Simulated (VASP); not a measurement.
A cell of InAs (zinc blende) near equilibrium:

```xyz
2
Lattice="0.0000 3.0929 3.0929 3.0929 0.0000 3.0929 3.0929 3.0929 0.0000" Properties=species:S:1:pos:R:3 pbc="T T T"
In     0.0000     0.0000     0.0000
As     1.5465     1.5465     1.5465
```

All values below come from PBE GGA, VASP's PBE PAW potentials (set 64) (plane waves; VASP 6.6.1).

| run | ΔE (meV/atom) | σxx | σyy | σzz | largest shear component, with its sign (GPa) |
|---|---|---|---|---|---|
| as it is | 0.0 | 0.07 | 0.07 | 0.07 | 0.00 |
| after one change | 1.2 | -0.47 | -0.47 | -0.97 | 0.00 |
Stress is in GPa, positive when the cell is compressed.

Which change was made?
A) uniaxial strain of +1.0 % along x
B) uniaxial strain of -0.5 % along x
C) isotropic strain of -1.0 %
D) uniaxial strain of +1.5 % along z

D, uniaxial strain of +1.5 % along z

The compound is InAs in the zinc blende structure.
